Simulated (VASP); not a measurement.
Sr (fcc) is relaxed at rising pressure, each step from the one before. Symmetry mostly holds the structure type, and other phases were not tried. The mesh follows the cell, and a change of mesh leaves a small step in the series. The gap at 5 GPa is read on a coarser mesh, which can miss band crossings, so it doesn't show that Sr becomes an insulator there.

```yaml
crystal:
  lattice:
    - [0.00000, 3.00923, 3.00923]
    - [3.00923, 0.00000, 3.00923]
    - [3.00923, 3.00923, 0.00000]
  atoms:
    - { symbol: Sr, position: [0.00000, 0.00000, 0.00000] }
```

All values below come from PBE GGA, VASP's PBE PAW potentials (set 64) (plane waves; VASP 6.6.1). Numerical set-up: 500 eV cut-off, 11×11×11 Γ-centred mesh, first-order Methfessel-Paxton smearing of 0.10 eV (at 5 GPa, Gaussian smearing of 0.05 eV), potentials Sr_sv.

```
P (GPa)  V (Å³/atom)  H − H(0) (eV/atom)  space group  gap on the mesh (eV)    k-mesh
-------  -----------  ------------------  -----------  --------------------  --------
0              54.50               0.000        Fm-3m                  0.00  11×11×11
5              41.92               1.464        Fm-3m                  0.19     8×8×8
10        (withheld)          (withheld)        Fm-3m                  0.00  12×12×12
20        (withheld)          (withheld)        Fm-3m                  0.00  13×13×13
30             24.43               6.304        Fm-3m                  0.00  14×14×14
45             20.70               8.402        Fm-3m                  0.00  14×14×14
```

Task: What belongs in the gaps?

Result: 
- 10, V (Å³/atom): 35.46
- 10, H − H(0) (eV/atom): 2.674
- 20, V (Å³/atom): 28.60
- 20, H − H(0) (eV/atom): 4.655

Pressures at which the relaxation failed are left out.

The compound is Sr in the fcc structure.
